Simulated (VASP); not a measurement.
# Settings for KF: self-consistent run

KF, molecule in box, 2 atoms in the cell. PBE with D2; PAW potentials F, K_sv (PBE set). VASP 6.6.1.

Wanted: energy within 2 meV/atom; pressure within 0.1 GPa.

POSCAR:
```
KF
1.0
   11.0000000000      0.0000000000      0.0000000000
    0.0000000000     10.0000000000      0.0000000000
    0.0000000000      0.0000000000     10.0000000000
F K
1 1
Direct
    0.5858500000      0.4688700000      0.5502350000
    0.4165136400      0.5353300000      0.4565650000
```

## Inputs of the D2 term

| Inputs of the D2 term | Energy less reference (meV/atom) | Pressure (GPa) | SCF iterations | Time (s) |
|---|---|---|---|---|
| default | 0.0 | -0.02 | 29 | 116 |
| VDW_RADIUS = 15 | 0.0 | -0.02 | 29 | 111 |
| VDW_RADIUS = 25 | 0.0 | -0.02 | 29 | 122 |
| VDW_RADIUS = 80 | 0.0 | -0.02 | 29 | 148 |
| VDW_S6 = 0.6 | 0.3 | -0.02 | 29 | 134 |
| VDW_D = 15.0 | -2.6 | -0.01 | 29 | 122 |
| VDW_D = 30.0 | 1.3 | -0.02 | 29 | 118 |
| VDW_C6 = 0.750 10.800, VDW_R0 = 1.287 1.485 | 0.0 | -0.02 | 29 | 118 |
| VDW_C6 = 0.900 12.960, VDW_R0 = 1.287 1.485 | -0.3 | -0.01 | 29 | 126 |
| VDW_C6 = 0.600 8.640, VDW_R0 = 1.287 1.485 | 0.3 | -0.02 | 29 | 115 |
| LVDW_ONECELL = .TRUE. .TRUE. .TRUE. | 0.0 | -0.02 | 29 | 131 |

## Question

For each series: keep the first row unless others stay within half of the tolerance and take at least 30 % less time, and then take the fastest.

## Answer

- inputs of the D2 term: default

## The input

INCAR:
```
SYSTEM = KF
ALGO = Normal
EDIFF = 1E-7
ENCUT = 520
ISIF = 2
ISMEAR = 0
IVDW = 1
LASPH = .TRUE.
LCHARG = .FALSE.
LREAL = .FALSE.
LWAVE = .FALSE.
NELM = 100
PREC = Accurate
SIGMA = 0.02
```

KPOINTS:
```
k-points
0
Gamma
  1 1 1
```

Commands:
```
cat potpaw_PBE.64/F/POTCAR potpaw_PBE.64/K_sv/POTCAR > POTCAR
mpirun -np 1 vasp_std > vasp.out
```

The chosen input took VASP 6.6.1 116 s on 1 core (Intel Xeon Platinum 8259CL @ 2.50GHz (Skylake/Cascade Lake)), a shared host.
